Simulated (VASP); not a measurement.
Calculation: SCAN meta-GGA, VASP's PBE PAW potentials (set 64) (plane waves; VASP).

A VASP calculation is set up with these files.

INCAR:
```
SYSTEM=Sb
LREAL=F   # projection in real space or not
ISMEAR=1
LWAVE=F
ALGO=Normal   # blocked Davidson
EDIFF=1E-6   # SCF stop (eV)
NELM=100   # most electronic steps
LMAXMIX=4   # l cut-off of mixed one-centre charges
METAGGA=SCAN
LASPH=T
ISIF=3   # ions, shape and volume
EDIFFG=-0.01   # ionic stop
NSW=60
PREC=Accurate
ENCUT=520
SIGMA=0.1
IBRION=2
LMIXTAU=T
LCHARG=F
```

**KPOINTS**
```
kpoints
0
G
 9 9 9
0 0 0
```

POSCAR:
```
Sb
1.0
  3.8840759721  -2.1710913552  -0.0340519865
  3.8840759721   2.1710913552  -0.0340519865
  2.7017913053   0.0000000000   3.5356987439
Sb
2
Cart
  2.4795609332  -0.0000000000   0.8212186371
  7.9903823163  -0.0000000000   2.6463761338
```

POTCAR, in this order: Sb (PBE.64 set). Program: vasp_std.

The resulting files:

OSZICAR:
```
       N       E                     dE             d eps       ncg     rms          rms(c)
DAV:   1    -0.278277339137E+02   -0.27828E+02   -0.37693E+03  1530   0.899E+02
DAV:   2    -0.737697251111E+02   -0.45942E+02   -0.44898E+02  2245   0.129E+02
DAV:   3    -0.754266892278E+02   -0.16570E+01   -0.15871E+01  1888   0.293E+01
DAV:   4    -0.754422325273E+02   -0.15543E-01   -0.15541E-01  1859   0.317E+00
DAV:   5    -0.754423566561E+02   -0.12413E-03   -0.12412E-03  1800   0.296E-01    0.161E+00
DAV:   6    -0.746706787879E+02    0.77168E+00   -0.37638E-01  1560   0.578E+00    0.123E+00
DAV:   7    -0.740885593605E+02    0.58212E+00   -0.14316E-01  1534   0.536E+00    0.202E-01
DAV:   8    -0.745303161003E+02   -0.44176E+00   -0.41746E-01  1534   0.882E+00    0.243E-01
DAV:   9    -0.745338796962E+02   -0.35636E-02   -0.45171E-03  1790   0.773E-01    0.227E-01
DAV:  10    -0.745331332644E+02    0.74643E-03   -0.36082E-04  1581   0.235E-01    0.216E-01
DAV:  11    -0.745323195613E+02    0.81370E-03   -0.28472E-02  1530   0.240E+00    0.121E-01
DAV:  12    -0.745325445817E+02   -0.22502E-03   -0.47163E-03  1641   0.790E-01    0.118E-01
DAV:  13    -0.745355089857E+02   -0.29644E-02   -0.84694E-03  1530   0.131E+00    0.107E-01
DAV:  14    -0.745334423593E+02    0.20666E-02   -0.33683E-03  1530   0.787E-01    0.553E-02
DAV:  15    -0.745333421679E+02    0.10019E-03   -0.20285E-03  1530   0.577E-01    0.264E-02
DAV:  16    -0.745334687920E+02   -0.12662E-03   -0.69841E-04  1534   0.346E-01    0.303E-02
DAV:  17    -0.745334940630E+02   -0.25271E-04   -0.10422E-04  1573   0.129E-01    0.279E-02
DAV:  18    -0.745333182949E+02    0.17577E-03   -0.41490E-04  1530   0.276E-01    0.112E-02
DAV:  19    -0.745332407788E+02    0.77516E-04   -0.23085E-04  1538   0.191E-01    0.115E-02
DAV:  20    -0.745332601485E+02   -0.19370E-04   -0.36167E-05  1607   0.759E-02    0.124E-02
DAV:  21    -0.745332459648E+02    0.14184E-04   -0.27372E-05  1530   0.735E-02    0.591E-03
DAV:  22    -0.745332402118E+02    0.57530E-05   -0.19259E-05  1532   0.635E-02    0.190E-03
DAV:  23    -0.745332374552E+02    0.27566E-05   -0.92896E-06  1568   0.485E-02    0.965E-04
DAV:  24    -0.745332376024E+02   -0.14716E-06   -0.41484E-07   785   0.864E-03
   1 F= -.74533238E+02 E0= -.74533134E+02  d E =-.745332E+02
       N       E                     dE             d eps       ncg     rms          rms(c)
DAV:   1    -0.745336047069E+02   -0.36725E-03   -0.56815E-03  1649   0.502E-01    0.504E-02
DAV:   2    -0.745333692170E+02    0.23549E-03   -0.12557E-03  1530   0.426E-01    0.365E-02
DAV:   3    -0.745335667361E+02   -0.19752E-03   -0.20379E-03  1530   0.490E-01    0.155E-02
DAV:   4    -0.745332978404E+02    0.26890E-03   -0.16420E-03  1530   0.443E-01    0.437E-03
DAV:   5    -0.745332800960E+02    0.17744E-04   -0.26559E-04  1570   0.190E-01    0.317E-03
DAV:   6    -0.745332730806E+02    0.70154E-05   -0.55660E-05  1534   0.967E-02    0.314E-03
DAV:   7    -0.745332708253E+02    0.22552E-05   -0.50776E-06  1579   0.318E-02    0.144E-03
DAV:   8    -0.745332706877E+02    0.13768E-06   -0.98582E-07   845   0.132E-02
   2 F= -.74533271E+02 E0= -.74533174E+02  d E =-.330853E-04
       N       E                     dE             d eps       ncg     rms          rms(c)
DAV:   1    -0.745333546192E+02   -0.83794E-04   -0.93913E-04  1648   0.205E-01    0.207E-02
DAV:   2    -0.745333134667E+02    0.41153E-04   -0.20631E-04  1530   0.173E-01    0.149E-02
DAV:   3    -0.745333432495E+02   -0.29783E-04   -0.30809E-04  1530   0.191E-01    0.607E-03
DAV:   4    -0.745333039344E+02    0.39315E-04   -0.25612E-04  1530   0.176E-01    0.183E-03
DAV:   5    -0.745333011001E+02    0.28342E-05   -0.42985E-05  1568   0.758E-02    0.127E-03
DAV:   6    -0.745333008659E+02    0.23426E-06   -0.87601E-06  1536   0.385E-02
   3 F= -.74533301E+02 E0= -.74533201E+02  d E =-.632635E-04
```

File OUTCAR:
```
------------------------ aborting loop because EDIFF is reached ----------------------------------------
  FORCE on cell =-STRESS in cart. coord.  units (eV):
  Direction    XX          YY          ZZ          XY          YZ          ZX
  --------------------------------------------------------------------------------------
  Total        0.0018676     -0.0009726     -0.0006610      0.0000000      0.0000000      0.0009407
  in kB        0.0497344     -0.0258995     -0.0176032      0.0000000      0.0000000      0.0250496
  external PRESSURE =       0.0020772 kB  Pullay stress =       0.0000000 kB
  volume of cell :       60.16
      direct lattice vectors                 reciprocal lattice vectors
     3.886896673 -2.172734822 -0.034117327     0.127780293 -0.230124723 -0.097639623
     3.886896673  2.172734822 -0.034117327     0.127780293  0.230124723 -0.097639623
     2.703717043  0.000000000  3.538335624     0.002464165  0.000000000  0.280735832
 POSITION                                       TOTAL-FORCE (eV/Angst)
 -----------------------------------------------------------------------------------
      2.48168      0.00000      0.82192        -0.000261      0.000000     -0.000086
      7.99583      0.00000      2.64818         0.000261      0.000000      0.000086
 -----------------------------------------------------------------------------------
    total drift:                                0.000000      0.000000      0.000000
  FREE ENERGIE OF THE ION-ELECTRON SYSTEM (eV)
  ---------------------------------------------------
  free  energy   TOTEN  =       -74.5333008659 eV

  energy  without entropy=      -74.5330011640  energy(sigma->0) =      -74.53320097

 reached required accuracy - stopping structural energy minimisation
```
(Selected blocks of OUTCAR.)

**CONTCAR**
```
Sb
   1.00000000000000
     3.8868966731274281   -2.1727348215038713   -0.0341173267057241
     3.8868966731274281    2.1727348215038713   -0.0341173267057241
     2.7037170434365727    0.0000000000000000    3.5383356237591777
  Sb
     2
Direct
     0.2368576235632074    0.2368576235632074    0.2368576235631947
     0.7631423764367926    0.7631423764367926    0.7631423764368053
```

**OUTCAR**
```
 val. band max:        7.0700896957   @ k =   0.4444   0.4444   0.4444

 cond. band min:       7.1174718436   @ k =   0.4444   0.0000   0.0000


 Fermi energy:         7.0719998103

 k-point     1 :       0.0000    0.0000    0.0000
  band No.  band energies     occupation
      1      -6.0011      2.00000
      2       2.1998      2.00000
      3       5.1429      2.00000
      4       5.2710      2.00000
      5       5.2710      2.00000
      6       9.5486      0.00000
      7      10.0130      0.00000
      8      10.0130      0.00000
      9      12.3316      0.00000

 k-point     2 :       0.1111    0.0000   -0.0000
  band No.  band energies     occupation
      1      -5.8607      2.00000
      2       1.5600      2.00000
      3       5.1726      2.00000
      4       5.2640      2.00000
      5       5.5845      2.00000
      6       9.3306      0.00000
      7       9.6017      0.00000
      8       9.6445      0.00000
      9      12.0269      0.00000

 k-point     3 :       0.2222    0.0000    0.0000
  band No.  band energies     occupation
      1      -5.4421      2.00000
      2       0.2402      2.00000
      3       5.2297      2.00000
      4       5.2695      2.00000
      5       6.0628      2.00000
      6       8.6286     -0.00000
      7       8.7298     -0.00000
      8       8.8468     -0.00000
      9      12.2589      0.00000

 k-point     4 :       0.3333   -0.0000    0.0000
  band No.  band energies     occupation
      1      -4.7558      2.00000
      2      -1.2020      2.00000
      3       5.3274      2.00000
      4       5.3702      2.00000
      5       6.4024      2.00000
      6       7.7709     -0.00000
      7       7.9031     -0.00000
      8       8.0545     -0.00000
      9      13.3090      0.00000

 k-point     5 :       0.4444    0.0000    0.0000
  band No.  band energies     occupation
      1      -3.8456      2.00000
      2      -2.5249      2.00000
      3       5.4125      2.00000
...
```

Unless said otherwise, spin-orbit coupling is left out, though it shifts the bands of the heavy elements here.

The crystal is Sb in the A7 structure, a semimetal. This run relaxes it. The band edges printed are those on the 9×9×9 mesh, which misses the zone-boundary points, so the small gap between them isn't a real band gap. Symmetry was kept, so distortions that lower it aren't found. The start is the result of an earlier pass.
